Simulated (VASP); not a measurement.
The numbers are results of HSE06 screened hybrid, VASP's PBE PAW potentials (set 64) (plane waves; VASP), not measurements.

The input files of a VASP run:

File POSCAR:
```
ZnS
1.0
  0.0000000000   2.6799470000   2.6799470000
  2.6799470000   0.0000000000   2.6799470000
  2.6799470000   2.6799470000   0.0000000000
Zn S
1 1
Cart
  0.0000000000   0.0000000000   0.0000000000
  1.3399735000   1.3399735000   1.3399735000
```

**KPOINTS**
```
Automatic mesh
0
Gamma
6 6 6
0 0 0
```

**INCAR**
```
# general
SYSTEM   = ZnS
PREC     = Accurate
ENCUT    = 300
LREAL    = F
LASPH    = T
ISYM     = 3

# electronic loop
EDIFF    = 1E-6
NELM     = 100
ALGO     = Normal
LMAXMIX  = 4

# smearing
ISMEAR   = 0
SIGMA    = 0.01

# functional
GGA      = PE
LHFCALC  = T
AEXX     = 0.25
HFSCREEN = 0.2
PRECFOCK = Fast

# ions
ISIF     = 2

# output
LWAVE    = F
LCHARG   = F
```

POTCAR, in this order: Zn S (PBE.64 set). Program: vasp_std.

Output

**OUTCAR**
```
 ion  position               nearest neighbor table
   1  0.000  0.000  0.000-   2 2.32   2 2.32   2 2.32   2 2.32
   2  0.250  0.250  0.250-   1 2.32   1 2.32   1 2.32   1 2.32
  LATTYP: Found a face centered cubic cell.
 ALAT       =     5.3598940000
 Subroutine PRICEL returns:
 Original cell was already a primitive cell.
 Subroutine GETGRP returns: Found 24 space group operations
The static configuration has the point symmetry T_d .
The dynamic configuration has the point symmetry T_d .
 Subroutine INISYM returns: Found 24 space group operations
 Subroutine IBZKPT returns following result:
 Found     16 irreducible k-points:

 Following reciprocal coordinates:
            Coordinates               Weight
  0.000000  0.000000  0.000000      1.000000
  0.166667  0.000000  0.000000      8.000000
  0.333333  0.000000  0.000000      8.000000
  0.500000  0.000000  0.000000      4.000000
  0.166667  0.166667  0.000000      6.000000
  0.333333  0.166667  0.000000     24.000000
  0.500000  0.166667  0.000000     24.000000
 -0.333333  0.166667  0.000000     24.000000
 -0.166667  0.166667  0.000000     12.000000
...
```

File OSZICAR:
```
       N       E                     dE             d eps       ncg     rms          rms(c)
DAV:   1    -0.506269540290E+03   -0.50627E+03   -0.71614E+03   416   0.121E+03
DAV:   2    -0.581880420470E+03   -0.75611E+02   -0.72340E+02   481   0.239E+02
DAV:   3    -0.586172689132E+03   -0.42923E+01   -0.42801E+01   501   0.600E+01
DAV:   4    -0.586211811260E+03   -0.39122E-01   -0.39116E-01   466   0.587E+00
DAV:   5    -0.876193494055E+01    0.57745E+03   -0.48511E+00   466   0.429E+01    0.847E+00
DAV:   6    -0.838648037488E+01    0.37545E+00   -0.84998E-01   462   0.999E+00    0.594E+00
DAV:   7    -0.837362662263E+01    0.12854E-01   -0.24929E-01   543   0.492E+00    0.427E+00
DAV:   8    -0.837650439322E+01   -0.28778E-02   -0.28712E-02   481   0.150E+00    0.281E+00
DAV:   9    -0.837381279469E+01    0.26916E-02   -0.19000E-03   461   0.456E-01    0.157E+00
DAV:  10    -0.837284243714E+01    0.97036E-03   -0.85671E-04   451   0.214E-01    0.820E-01
DAV:  11    -0.837263752610E+01    0.20491E-03   -0.30158E-04   479   0.154E-01    0.419E-01
DAV:  12    -0.837260071626E+01    0.36810E-04   -0.82544E-05   474   0.947E-02    0.222E-01
DAV:  13    -0.837260226724E+01   -0.15510E-05   -0.33979E-05   456   0.583E-02    0.120E-01
DAV:  14    -0.837261079594E+01   -0.85287E-05   -0.12875E-05   461   0.349E-02    0.663E-02
DAV:  15    -0.837261660004E+01   -0.58041E-05   -0.58116E-06   446   0.214E-02    0.373E-02
DAV:  16    -0.837262093216E+01   -0.43321E-05   -0.21032E-06   419   0.129E-02    0.219E-02
DAV:  17    -0.837262327323E+01   -0.23411E-05   -0.97107E-07   329   0.841E-03    0.132E-02
DAV:  18    -0.837262452412E+01   -0.12509E-05   -0.47228E-07   308   0.583E-03    0.844E-03
DAV:  19    -0.837262531461E+01   -0.79049E-06   -0.21134E-07   288   0.386E-03
   1 F= -.83726253E+01 E0= -.83726253E+01  d E =-.127327E-70
```

OUTCAR:
```
------------------------ aborting loop because EDIFF is reached ----------------------------------------
  FORCE on cell =-STRESS in cart. coord.  units (eV):
  Direction    XX          YY          ZZ          XY          YZ          ZX
  --------------------------------------------------------------------------------------
  Total        0.6594434      0.6594434      0.6594434     -0.0000000      0.0000000      0.0000000
  in kB       27.4460278     27.4460278     27.4460278     -0.0000000      0.0000000      0.0000000
  external PRESSURE =      27.4460278 kB  Pullay stress =       0.0000000 kB
  volume of cell :       38.50
      direct lattice vectors                 reciprocal lattice vectors
     0.000000000  2.679947000  2.679947000    -0.186570854  0.186570854  0.186570854
     2.679947000  0.000000000  2.679947000     0.186570854 -0.186570854  0.186570854
     2.679947000  2.679947000  0.000000000     0.186570854  0.186570854 -0.186570854
  FREE ENERGIE OF THE ION-ELECTRON SYSTEM (eV)
  ---------------------------------------------------
  free  energy   TOTEN  =        -8.3726253146 eV

  energy  without entropy=       -8.3726253146  energy(sigma->0) =       -8.37262531

  exchange ACFDT corr.  =         0.00000000  see jH, gK, PRB 81, 115126
```
(Selected blocks of OUTCAR.)

### OUTCAR
```
 val. band max:        1.6055846360   @ k =   0.0000   0.0000   0.0000

 cond. band min:       5.0611696615   @ k =   0.0000   0.0000   0.0000


 Fermi energy:         1.7295956042

 k-point     1 :       0.0000    0.0000    0.0000
  band No.  band energies     occupation
      1     -12.9119      2.00000
      2      -6.3132      2.00000
      3      -6.3132      2.00000
      4      -6.3132      2.00000
      5      -5.8380      2.00000
      6      -5.8380      2.00000
      7       1.6056      2.00000
      8       1.6056      2.00000
      9       1.6056      2.00000
     10       5.0612      0.00000
     11       9.2962      0.00000
     12       9.2962      0.00000
     13       9.2962      0.00000

 k-point     2 :       0.1667    0.0000    0.0000
  band No.  band energies     occupation
      1     -12.6841      2.00000
      2      -6.2780      2.00000
      3      -6.2780      2.00000
      4      -6.2768      2.00000
      5      -5.8400      2.00000
      6      -5.8400      2.00000
      7      -0.1965      2.00000
      8       1.3345      2.00000
      9       1.3345      2.00000
     10       6.1787      0.00000
     11       9.2998      0.00000
     12       9.7410      0.00000
     13       9.7410      0.00000

 k-point     3 :       0.3333    0.0000    0.0000
  band No.  band energies     occupation
      1     -12.1696      2.00000
      2      -6.2196      2.00000
      3      -6.2196      2.00000
      4      -6.0379      2.00000
      5      -5.8277      2.00000
      6      -5.8277      2.00000
      7      -2.7545      2.00000
      8       0.8617      2.00000
      9       0.8617      2.00000
     10       6.3700      0.00000
     11       9.9624      0.00000
     12       9.9624      0.00000
     13      10.9166      0.00000

 k-point     4 :       0.5000    0.0000    0.0000
  band No.  band energies     occupation
      1     -11.8743      2.00000
      2      -6.1988      2.00000
      3      -6.1987      2.00000
...
```

At this cut-off the stress carries a Pulay error, which pulls relaxed volumes low.

The structure comes from a computed database's ZnS entry; how it stands against other phases isn't given here. The cell was not relaxed at this level.
